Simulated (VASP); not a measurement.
Method: PBEsol GGA, VASP's PBE PAW potentials (set 64) (plane waves; VASP).

VASP ran on this input.

**INCAR**
```
SYSTEM = MnSe
PREC = Accurate; ENCUT = 300; LREAL = .FALSE.
LASPH = .TRUE.
EDIFF = 1E-6; NELM = 100; ALGO = Normal
LMAXMIX = 4
ISMEAR = 0; SIGMA = 0.2
GGA = PS
ISPIN = 2
ISIF = 2
LWAVE = .FALSE.; LCHARG = .FALSE.; LORBIT = 11
```

File KPOINTS:
```
Automatic mesh
0
gamma
10 10 10
```

File POSCAR:
```
MnSe
1
    0.0000000000     2.7342900000     2.7342900000
    2.7342900000     0.0000000000     2.7342900000
    2.7342900000     2.7342900000     0.0000000000
Mn Se
1 1
Direct
  0.0000000000   0.0000000000   0.0000000000
  0.5000000000   0.5000000000   0.5000000000
```

POTCAR, in this order: Mn_pv Se (PBE.64 set). Program: vasp_std. The INCAR's line for the spin-polarised start is left out here.

What VASP printed:

File OSZICAR:
```
       N       E                     dE             d eps       ncg     rms          rms(c)
DAV:   1     0.873557506323E+02    0.87356E+02   -0.83264E+03  3306   0.860E+02
DAV:   2    -0.112820726253E+02   -0.98638E+02   -0.94024E+02  3093   0.253E+02
DAV:   3    -0.149467759102E+02   -0.36647E+01   -0.36471E+01  3401   0.552E+01
DAV:   4    -0.149787980968E+02   -0.32022E-01   -0.32018E-01  3311   0.521E+00
DAV:   5    -0.149792455566E+02   -0.44746E-03   -0.44746E-03  3562   0.620E-01    0.912E+00
DAV:   6    -0.140503183439E+02    0.92893E+00   -0.85706E+00  2946   0.359E+01    0.931E+00
DAV:   7    -0.139753201348E+02    0.74998E-01   -0.90278E-01  2877   0.147E+01    0.488E+00
DAV:   8    -0.139763574447E+02   -0.10373E-02   -0.36018E-02  3240   0.166E+00    0.268E+00
DAV:   9    -0.139675131635E+02    0.88443E-02   -0.21097E-02  3298   0.165E+00    0.474E-01
DAV:  10    -0.139690782201E+02   -0.15651E-02   -0.43188E-03  3044   0.718E-01    0.179E-01
DAV:  11    -0.139692830210E+02   -0.20480E-03   -0.59694E-04  3198   0.178E-01    0.629E-02
DAV:  12    -0.139692866593E+02   -0.36383E-05   -0.83887E-05  3051   0.836E-02    0.419E-02
DAV:  13    -0.139692871242E+02   -0.46493E-06   -0.79226E-06  3212   0.346E-02
   1 F= -.13969287E+02 E0= -.13961338E+02  d E =-.158975E-01  mag=     4.7302
```

File OUTCAR:
```
------------------------ aborting loop because EDIFF is reached ----------------------------------------
  FORCE on cell =-STRESS in cart. coord.  units (eV):
  Direction    XX          YY          ZZ          XY          YZ          ZX
  --------------------------------------------------------------------------------------
  Total       -1.5086511     -1.5086511     -1.5086511      0.0000000      0.0000000     -0.0000000
  in kB      -59.1201705    -59.1201705    -59.1201705      0.0000000      0.0000000     -0.0000000
  external PRESSURE =     -59.1201705 kB  Pullay stress =       0.0000000 kB
  volume of cell :       40.88
      direct lattice vectors                 reciprocal lattice vectors
     0.000000000  2.734290000  2.734290000    -0.182862827  0.182862827  0.182862827
     2.734290000  0.000000000  2.734290000     0.182862827 -0.182862827  0.182862827
     2.734290000  2.734290000  0.000000000     0.182862827  0.182862827 -0.182862827
 POSITION                                       TOTAL-FORCE (eV/Angst)
 -----------------------------------------------------------------------------------
      0.00000      0.00000      0.00000         0.000000     -0.000000      0.000000
      2.73429      2.73429      2.73429         0.000000      0.000000     -0.000000
 -----------------------------------------------------------------------------------
    total drift:                                0.000000     -0.000000     -0.000000
  FREE ENERGIE OF THE ION-ELECTRON SYSTEM (eV)
  ---------------------------------------------------
  free  energy   TOTEN  =       -13.9692871242 eV

  energy  without entropy=      -13.9533896438  energy(sigma->0) =      -13.96133838

 total charge

# of ion       s       p       d       tot
------------------------------------------
    1        0.221   6.153   4.918  11.292
    2        1.449   2.368   0.031   3.848
--------------------------------------------------
tot          1.670   8.521   4.949  15.140

 magnetization (x)

# of ion       s       p       d       tot
------------------------------------------
    1        0.055   0.041   4.164   4.261
    2        0.023   0.059   0.015   0.096
--------------------------------------------------
tot          0.078   0.100   4.179   4.357
```
(Selected blocks of OUTCAR.)

At this cut-off the stress carries a Pulay error, which pulls relaxed volumes low. The run has a spin-polarised start. Other spin orders were not tried in this run.

The structure comes from a computed database's MnSe entry (Fm-3m); how it stands against other phases isn't given here. The cell was not relaxed at this level.
